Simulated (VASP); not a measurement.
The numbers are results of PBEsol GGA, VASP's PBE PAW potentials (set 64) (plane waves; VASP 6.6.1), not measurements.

A VASP calculation is set up with these files.

**POSCAR**
```
HfS2
1
    1.7984689426    -3.1150393746    -0.0000000000
    1.7984689426     3.1150393746     0.0000000000
   -0.0000000000     0.0000000000     5.8050236931
Hf S
1 2
Direct
  0.0000000000   0.0000000000   0.0000000000
  0.3333330000   0.6666670000   0.2485033315
  0.6666670000   0.3333330000   0.7514966685
```

### KPOINTS
```
Automatic mesh
0
gamma
  7 7 4
```

### INCAR
```
LMAXMIX = 6   # l cut-off of mixed one-centre charges
PREC = Accurate
EDIFF = 1E-6   # SCF stop (eV)
SYSTEM = HfS2
LREAL = F
ISIF = 3
LWAVE = F
NELM = 100   # most electronic steps
ALGO = Normal   # blocked Davidson
SIGMA = 0.05   # width (eV)
IBRION = 2
LASPH = T   # aspherical one-centre terms
ISMEAR = 0   # Gaussian
NSW = 60   # most ionic steps
ENCUT = 400
GGA = PS   # PBEsol
EDIFFG = -0.02   # ionic stop
LCHARG = F
```

POTCAR, in this order: Hf_pv S (PBE.64 set). Program: vasp_std.

### Question
What will the output report for the number of irreducible k-points (NKPTS), number of bands (NBANDS), largest plane-wave count, number of space-group operations, FFT grid (NGX, NGY, NGZ)?

### Answer

number of irreducible k-points (NKPTS): 28
number of bands (NBANDS): 15
largest plane-wave count: 1194
number of space-group operations: 12
FFT grid (NGX, NGY, NGZ): 24 × 24 × 40

The compound is HfS2 in the 1T layered structure. This run relaxes it. Symmetry was kept, so distortions that lower it aren't found. The start is the result of an earlier pass.
